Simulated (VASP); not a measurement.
# Mg3PbO (Pm-3m) in VASP: a series of runs

Mg3PbO is run at these levels: PBEsol; tasks: single point, relaxation of cell and atoms.

Everything below comes from runs of VASP 6.6.1. Logs are shortened: lines on timing, memory, paths and dates and some standing lists are left out, and cuts for length are marked.

## Step 1: The cell of the first run

Symmetry: Pm-3m, No. 221, cubic system. Conventional cell: a = 4.391 Å, b = 4.391 Å, c = 4.391 Å, α = 90.00°, β = 90.00°, γ = 90.00°. Within 4.1 Å of Pb (site symmetry m-3m) lie 12 Mg at 3.10 Å and 8 O at 3.80 Å. Within 2.9 Å of O (site symmetry m-3m) lie 6 Mg at 2.20 Å. Mg (site symmetry 4/mmm) has 2 O at 2.20 Å within 2.9 Å.

## Step 2: Single point, PBEsol

File INCAR:

```
PREC = Accurate
ENCUT = 520
EDIFF = 1E-6
ISMEAR = 0
SIGMA = 0.05
LREAL = F
LASPH = T
NELM = 60
ALGO = Normal
ISIF = 2
LWAVE = F
LCHARG = F
GGA = PS
NBANDS = 21
```

File KPOINTS:

```
regular mesh
0
Gamma
  5 5 5
```

File POSCAR:

```
Mg3PbO
1.0
    4.3906619737      0.0000000000      0.0000000000
    0.0000000000      4.3906619737      0.0000000000
    0.0000000000      0.0000000000      4.3906619737
Pb O Mg
1 1 3
Direct
    0.0000000000      0.0000000000      0.0000000000
    0.5000000000      0.5000000000      0.5000000000
    0.5000000000      0.5000000000      0.0000000000
    0.0000000000      0.5000000000      0.5000000000
    0.5000000000      0.0000000000      0.5000000000
```

Potentials or basis: VASP PAW PBE potentials, release 64 (Pb_d, O, Mg).

The run is started by

```
> cat potpaw_PBE.64/Pb_d/POTCAR potpaw_PBE.64/O/POTCAR potpaw_PBE.64/Mg/POTCAR > POTCAR
> mpirun -np 1 vasp_std > vasp.out
```

OUTCAR:

```text
PREC = Accurate
   ENCUT = 520
   EDIFF = 1E-6
   ISMEAR = 0
   LREAL = F
   LASPH = T
   NELM = 60
   ISIF = 2
   GGA = PS

 ion  position               nearest neighbor table
   1  0.000  0.000  0.000-   3 3.10   4 3.10   5 3.10   4 3.10   5 3.10   3 3.10   4 3.10   4 3.10
                             3 3.10   5 3.10   5 3.10   3 3.10
   2  0.500  0.500  0.500-   3 2.20   4 2.20   5 2.20   3 2.20   5 2.20   4 2.20
   3  0.500  0.500  0.000-   2 2.20   2 2.20   4 3.10   5 3.10   1 3.10   4 3.10   5 3.10   1 3.10
                             5 3.10   5 3.10   1 3.10   4 3.10   4 3.10   1 3.10
   4  0.000  0.500  0.500-   2 2.20   2 2.20   3 3.10   5 3.10   1 3.10   3 3.10   1 3.10   5 3.10
                             1 3.10   1 3.10   3 3.10   5 3.10   3 3.10   5 3.10
   5  0.500  0.000  0.500-   2 2.20   2 2.20   3 3.10   4 3.10   1 3.10   3 3.10   1 3.10   3 3.10
                             4 3.10   3 3.10   1 3.10   4 3.10   1 3.10   4 3.10

  LATTYP: Found a simple cubic cell.
 ALAT       =     4.3906619737

  Lattice vectors:

 A1 = (   4.3906619737,   0.0000000000,   0.0000000000)
 A2 = (   0.0000000000,   4.3906619737,   0.0000000000)
 A3 = (   0.0000000000,   0.0000000000,   4.3906619737)

Analysis of symmetry for initial positions (statically):
=====================================================================
 Subroutine PRICEL returns:
 Original cell was already a primitive cell.

 Routine SETGRP: Setting up the symmetry group for a
 simple cubic supercell.

 Subroutine GETGRP returns: Found 48 space group operations
 (whereof 48 operations were pure point group operations)
 out of a pool of 48 trial point group operations.

The static configuration has the point symmetry O_h .

Analysis of symmetry for dynamics (positions and initial velocities):
=====================================================================
 Subroutine PRICEL returns:
 Original cell was already a primitive cell.

 Routine SETGRP: Setting up the symmetry group for a
 simple cubic supercell.

 Subroutine GETGRP returns: Found 48 space group operations
 (whereof 48 operations were pure point group operations)
 out of a pool of 48 trial point group operations.

The dynamic configuration has the point symmetry O_h .

 Subroutine INISYM returns: Found 48 space group operations
 (whereof 48 operations are pure point group operations),
 and found     1 'primitive' translations

----------------------------------------------------------------------------------------

                                     Primitive cell

  volume of cell :      84.6428

  direct lattice vectors                    reciprocal lattice vectors
     4.390661974  0.000000000  0.000000000     0.227756089  0.000000000  0.000000000
     0.000000000  4.390661974  0.000000000     0.000000000  0.227756089  0.000000000
     0.000000000  0.000000000  4.390661974     0.000000000  0.000000000  0.227756089

  length of vectors
     4.390661974  4.390661974  4.390661974     0.227756089  0.227756089  0.227756089

  position of ions in fractional coordinates (direct lattice)
     0.000000000  0.000000000  0.000000000
     0.500000000  0.500000000  0.500000000
     0.500000000  0.500000000  0.000000000
     0.000000000  0.500000000  0.500000000
     0.500000000  0.000000000  0.500000000

  ion indices of the primitive-cell ions
   primitive index   ion index
                 1           1
                 2           2
                 3           3
                 4           4
                 5           5

----------------------------------------------------------------------------------------

 KPOINTS: regular mesh

Automatic generation of k-mesh.
 Grid dimensions read from file:
 generate k-points for:    5    5    5

 Generating k-lattice:

  Cartesian coordinates                     Fractional coordinates (reciprocal lattice)
     0.045551218  0.000000000  0.000000000     0.200000000  0.000000000  0.000000000
     0.000000000  0.045551218  0.000000000     0.000000000  0.200000000  0.000000000
     0.000000000  0.000000000  0.045551218     0.000000000  0.000000000  0.200000000

  Length of vectors
     0.045551218  0.045551218  0.045551218

  Shift w.r.t. Gamma in fractional coordinates (k-lattice)
     0.000000000  0.000000000  0.000000000

 Subroutine IBZKPT returns following result:
 ===========================================

 Found     10 irreducible k-points:

 Following reciprocal coordinates:
            Coordinates               Weight
  0.000000  0.000000  0.000000      1.000000
  0.200000  0.000000  0.000000      6.000000
  0.400000  0.000000  0.000000      6.000000
  0.200000  0.200000  0.000000     12.000000
  0.400000  0.200000  0.000000     24.000000
  0.400000  0.400000  0.000000     12.000000
  0.200000  0.200000  0.200000      8.000000
  0.400000  0.200000  0.200000     24.000000
  0.400000  0.400000  0.200000     24.000000
  0.400000  0.400000  0.400000      8.000000
   k-points           NKPTS =     10   k-points in BZ     NKDIM =     10   number of bands    NBANDS=     21
   number of dos      NEDOS =    301   number of ions     NIONS =      5
   total plane-waves  NPLWV =  46656
   dimension x,y,z NGX =    36 NGY =   36 NGZ =   36
   dimension x,y,z NGXF=    72 NGYF=   72 NGZF=   72
   ions per type =               1   1   3
   NGX,Y,Z   is equivalent  to a cutoff of  13.63, 13.63, 13.63 a.u.
   NGXF,Y,Z  is equivalent  to a cutoff of  27.26, 27.26, 27.26 a.u.
 SYSTEM =  unknown system
   PREC   = accura    normal or accurate (medium, high low for compatibility)
   ISTART =      0    job   : 0-new  1-cont  2-samecut
   ICHARG =      2    charge: 1-file 2-atom 10-const
   ISPIN  =      1    spin polarized calculation?
   LNONCOLLINEAR =      F non collinear calculations
   LSORBIT =      F    spin-orbit coupling
   LASPH  =      T    aspherical Exc in radial PAW
   ENCUT  =  520.0 eV  38.22 Ry    6.18 a.u.   8.16  8.16  8.16*2*pi/ulx,y,z
   NELM   =     60;   NELMIN=  2; NELMDL= -5     # of ELM steps
   EDIFF  = 0.1E-05   stopping-criterion for ELM
   LREAL  =      F    real-space projection
   EDIFFG = 0.1E-04   stopping-criterion for IOM
   NSW    =      0    number of steps for IOM
   IBRION =     -1    ionic relax: 0-MD 1-quasi-New 2-CG
   NFREE  =      0    steps in history (QN), initial steepest desc. (CG)
   ISIF   =      2    stress and relaxation
   ISYM   =      2    0-nonsym 1-usesym 2-fastsym
   POTIM  = 0.5000    time-step for ionic-motion
   TEBEG  =    0.0;   TEEND  =   0.0 temperature during run
   PSTRESS=    0.0 pullay stress
   NELECT =      26.0000    total number of electrons
   NUPDOWN=      -1.0000    fix difference up-down
   EMIN   =  10.00;   EMAX   =-10.00  energy-range for DOS
   EFERMI =   0.00;   METHOD = LEGACY
   ISMEAR =     0;   SIGMA  =   0.05  broadening in eV -4-tet -1-fermi 0-gaus
   EFERMI_NEDOS =   21; number of points for ismear=-14 and -15
   IALGO  =     38    algorithm
   IMIX   =      4    mixing-type and parameters
     AMIX     =   0.40;   BMIX     =  1.00
     AMIX_MAG =   1.60;   BMIX_MAG =  1.00
  volume/ion in A,a.u.               =      16.93       114.24
  Fermi-wavevector in a.u.,A,eV,Ry     =   1.104594  2.087380 16.600843  1.220128
  Thomas-Fermi vector in A             =   2.241069
   LORBIT       =      0    0 simple, 1 ext, 2 COOP (PROOUT), +10 PAW based schemes
   GGA     = PS    functional components
   LHFCALC =     F    Hartree Fock is set to
   AEXX    =    0.0000 exact exchange contribution
   IVDW    =     0    specifies the selected vdW correction
   LEPSILON=     F    determine dielectric tensor
   LRPA    =     F    only Hartree local field effects (RPA)
 non-spin polarized calculation
 Gauss-broadening in eV      SIGMA  =   0.05
  energy-cutoff  :      520.00
  volume of cell :       84.64
 maximum number of plane-waves:      2301
 NGX is ok and might be reduce to    36
   NGX = 17   NGY = 17   NGZ = 17

 number of electron      25.9999988 magnetization

 Free energy of the ion-electron system (eV)
  ---------------------------------------------------
  ext. energy  EPLUGINS =         0.00000000
  ---------------------------------------------------
  free energy    TOTEN  =       -19.35231508 eV

  energy without entropy =      -19.35153293  energy(sigma->0) =      -19.35192401

 E-fermi :   6.1962     XC(G=0): -10.1477

 val. band max:        6.1266780864   @ k =   0.4000   0.4000   0.0000
 cond. band min:       6.2657864592   @ k =   0.4000   0.4000   0.0000
 fundamental gap:      0.1391083728
 Fermi energy:         6.1962322729

 k-point     1 :       0.0000    0.0000    0.0000
  band No.  band energies     occupation
      1     -13.4933      2.00000
      2     -10.5202      2.00000
      3     -10.5202      2.00000
      4     -10.4992      2.00000
      5     -10.4992      2.00000
      6     -10.4992      2.00000
[... 13 lines left out ...]
     20      12.3836      0.00000
     21      12.3836      0.00000

 k-point     2 :       0.2000    0.0000    0.0000
  band No.  band energies     occupation
      1     -13.4749      2.00000
      2     -10.5190      2.00000
      3     -10.5054      2.00000
      4     -10.5038      2.00000
      5     -10.5038      2.00000
      6     -10.4987      2.00000
[... 13 lines left out ...]
     20      12.3205      0.00000
     21      13.1291      0.00000

 k-point     3 :       0.4000    0.0000    0.0000
  band No.  band energies     occupation
      1     -13.4447      2.00000
      2     -10.5171      2.00000
      3     -10.5112      2.00000
      4     -10.5112      2.00000
      5     -10.4978      2.00000
      6     -10.4814      2.00000
[... 13 lines left out ...]
     20      12.8150      0.00000
     21      13.1735      0.00000
[... 121 lines left out ...]
 k-point     9 :       0.4000    0.4000    0.2000
  band No.  band energies     occupation
      1     -13.3885      2.00000
      2     -10.5235      2.00000
      3     -10.5163      2.00000
      4     -10.5153      2.00000
      5     -10.4827      2.00000
      6     -10.4581      2.00000
[... 13 lines left out ...]
     20      12.9805      0.00000
     21      14.1004      0.00000

 k-point    10 :       0.4000    0.4000    0.4000
  band No.  band energies     occupation
      1     -13.3621      2.00000
      2     -10.5275      2.00000
      3     -10.5275      2.00000
      4     -10.5251      2.00000
      5     -10.4578      2.00000
      6     -10.4578      2.00000
[... 13 lines left out ...]
     20      14.7614      0.00000
     21      15.5141      0.00000

------------------------ aborting loop because EDIFF is reached ----------------------------------------

  FORCE on cell =-STRESS in cart. coord.  units (eV):
  Direction    XX          YY          ZZ          XY          YZ          ZX
  --------------------------------------------------------------------------------------
  -------------------------------------------------------------------------------------
  Total       -0.1468855     -0.1468855     -0.1468855      0.0000000      0.0000000     -0.0000000
  in kB       -2.7803511     -2.7803511     -2.7803511      0.0000000      0.0000000     -0.0000000
  external PRESSURE =      -2.7803511 kB  Pullay stress =       0.0000000 kB

 VOLUME and BASIS-vectors are now :
 -----------------------------------------------------------------------------
  energy-cutoff  :      520.00
  volume of cell :       84.64
      direct lattice vectors                 reciprocal lattice vectors
     4.390661974  0.000000000  0.000000000     0.227756089  0.000000000  0.000000000
     0.000000000  4.390661974  0.000000000     0.000000000  0.227756089  0.000000000
     0.000000000  0.000000000  4.390661974     0.000000000  0.000000000  0.227756089

 POSITION                                       TOTAL-FORCE (eV/Angst)
 -----------------------------------------------------------------------------------
      0.00000      0.00000      0.00000         0.000000      0.000000      0.000000
      2.19533      2.19533      2.19533         0.000000      0.000000      0.000000
      2.19533      2.19533      0.00000         0.000000      0.000000      0.000000
      0.00000      2.19533      2.19533         0.000000      0.000000      0.000000
      2.19533      0.00000      2.19533         0.000000      0.000000      0.000000
 -----------------------------------------------------------------------------------
    total drift:                                0.000000      0.000000      0.000000

  FREE ENERGIE OF THE ION-ELECTRON SYSTEM (eV)
  ---------------------------------------------------
  free  energy   TOTEN  =       -19.3523150776 eV

  energy  without entropy=      -19.3515329331  energy(sigma->0) =      -19.35192401
```

It took 27 s on 1 thread of Intel Xeon 8259CL, shared host; peak memory 0.21 GiB.

Results:

- Free energy: -19.3523 eV
- Pressure: -0.3 GPa
- Band gap on the k mesh: 0.14 eV

Caveat: the PAW data sets were made with another functional, which shifts forces and pressure a little; spin-orbit coupling is left out, which moves the levels of the heavy elements; an odd mesh through Γ misses points on the zone boundary, where band edges can lie.

## Step 3: Relaxation of cell and atoms, PBEsol

This run uses another cell than the first one, of 20.63 Å³/atom.

File INCAR:

```
SYSTEM = Mg3PbO
ALGO = Normal
EDIFF = 1E-6
EDIFFG = -0.02
ENCUT = 600
GGA = PS
IBRION = 2
ISIF = 3
ISMEAR = 0
LASPH = .True.
LCHARG = .False.
LREAL = .False.
LWAVE = .False.
NELM = 80
NSW = 80
PREC = Accurate
SIGMA = 0.05
```

File KPOINTS:

```
k-points
0
Gamma
  5 5 5
  0 0 0
```

POSCAR, as its differences from that of step 2:

```diff
@@ -2,5 +2,5 @@
 1.0
-    4.3906619737      0.0000000000      0.0000000000
-    0.0000000000      4.3906619737      0.0000000000
-    0.0000000000      0.0000000000      4.3906619737
+    4.6900000000      0.0000000000      0.0000000000
+    0.0000000000      4.6900000000      0.0000000000
+    0.0000000000      0.0000000000      4.6900000000
 Pb O Mg
```

Potentials or basis: VASP PAW PBE potentials, release 64 (Pb_d, O, Mg).

The run is started by

```
> cat potpaw_PBE.64/Pb_d/POTCAR potpaw_PBE.64/O/POTCAR potpaw_PBE.64/Mg/POTCAR > POTCAR
> mpirun -np 1 vasp_std > vasp.out
```

Wall time 1.7 min (1 thread of Intel Xeon 8259CL, shared host); peak memory 0.26 GiB.

The run converged. Its results:

- Free energy: -19.3640 eV
- Relaxed volume: 16.87 Å³/atom
- Relaxed cell: a = 4.386 Å, b = 4.386 Å, c = 4.386 Å, α = 90.00°, β = 90.00°, γ = 90.00°
- Space group after relaxing (to 0.1 Å): Pm-3m (No. 221)
- Energy gained by relaxing: 130.6 meV/atom
- Ionic steps: 3
- Pressure after relaxing: -0.1 GPa
- Band gap on the k mesh: 0.13 eV

Step by step:
```tsv
step	energy change (eV)	largest force (eV/Å)	pressure (GPa)	volume (Å³)
1	0.0000	0.0000	-9.31	103.16
2	-0.6433	0.0000	-1.58	86.27
3	-0.6532	0.0000	-0.07	84.37
```

Final structure:
```cif
data_structure
_symmetry_space_group_name_H-M 'P 1'
_symmetry_Int_Tables_number 1
_cell_length_a 4.3859
_cell_length_b 4.3859
_cell_length_c 4.3859
_cell_angle_alpha 90.000
_cell_angle_beta 90.000
_cell_angle_gamma 90.000
_cell_volume 84.37
loop_
_atom_site_label
_atom_site_type_symbol
_atom_site_fract_x
_atom_site_fract_y
_atom_site_fract_z
_atom_site_occupancy
Pb1 Pb 0.00000 0.00000 0.00000 1
O1 O 0.50000 0.50000 0.50000 1
Mg1 Mg 0.50000 0.50000 0.00000 1
Mg2 Mg 0.00000 0.50000 0.50000 1
Mg3 Mg 0.50000 0.00000 0.50000 1
```

Levels at points of the mesh, in eV from the valence-band top:
| k point | band 11 | band 12 | band 13 | band 14 | band 15 | band 16 |
| --- | --- | --- | --- | --- | --- | --- |
| (0.00, 0.00, 0.00) | -0.53 | -0.53 | -0.53 | 0.44 | 0.60 | 0.60 |

Caveat: the volume moved by over 15 % at a fixed basis, so the end points are rough; the PAW data sets were made with another functional, which shifts forces and pressure a little; spin-orbit coupling is left out, which moves the levels of the heavy elements; an odd mesh through Γ misses points on the zone boundary, where band edges can lie.
